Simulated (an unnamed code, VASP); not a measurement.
Ni2N in VASP and in the unnamed code

```
Ni N
1.0
     0.00000    3.20757    3.20757
     3.20757    0.00000    3.20757
     3.20757    3.20757    0.00000
Ni N
4 2
Cartesian
  4.0095 4.0095 4.0095
  4.0095 2.4057 2.4057
  2.4057 2.4057 4.0095
  2.4057 4.0095 2.4057
  0.0000 0.0000 0.0000
  1.6038 1.6038 1.6038
```

Alike in both runs: functional PBE; k mesh 6 × 6 × 6; occupations gaussian, width 0.1 eV; no spin polarisation.

The unnamed code relaxed the structure, and its values are those at the end. VASP's run is a single point on that final structure, the one shown.

```csv
,VASP,unnamed code
version,VASP 6.6.1,unnamed code
potentials or method,"VASP PAW PBE potentials, release 64 (Ni, N)","scalar-relativistic, plane waves, PAW"
plane-wave cutoff (eV),520,420
valence electrons in the cell,50,82
```

The unnamed code gave:

| Quantity | Value |
| --- | --- |
| gap on the k mesh at the Fermi level (eV) | none |
| pressure (GPa) | 0.2 |

Task: What did VASP give for the same quantities?

Result: gap on the k mesh at the Fermi level (eV): none; pressure (GPa): 0.0.

A gap of «none» marks a metal or a gap that the smearing closes. The two sets of potentials don't hold the same shells in valence.

Caveats: the run has no spin polarisation. Spin polarisation is off, so any magnetic state and its effect on volume and gap are missing.

How long it took:

|  | VASP | unnamed code |
| --- | --- | --- |
| wall time | not given | 22 s |
| run on | 1 core | 1 thread |
| processor | AMD EPYC 9R45 (Zen 5) | Intel Xeon Platinum 8488C (Sapphire Rapids) |
| launch command | `mpirun -np 1 vasp_std > vasp.out` | `dft run input.yaml --threads 1 --pin off --max-ram 2560MiB --backend cpu --events-out ev --progress --plain --runs-dir out` |

Each run was timed once on a host shared with other jobs, which can slow it. The unnamed code's time covers its whole relaxation, of 7 steps. The unnamed code was a development build. These times show the scale of the cost.
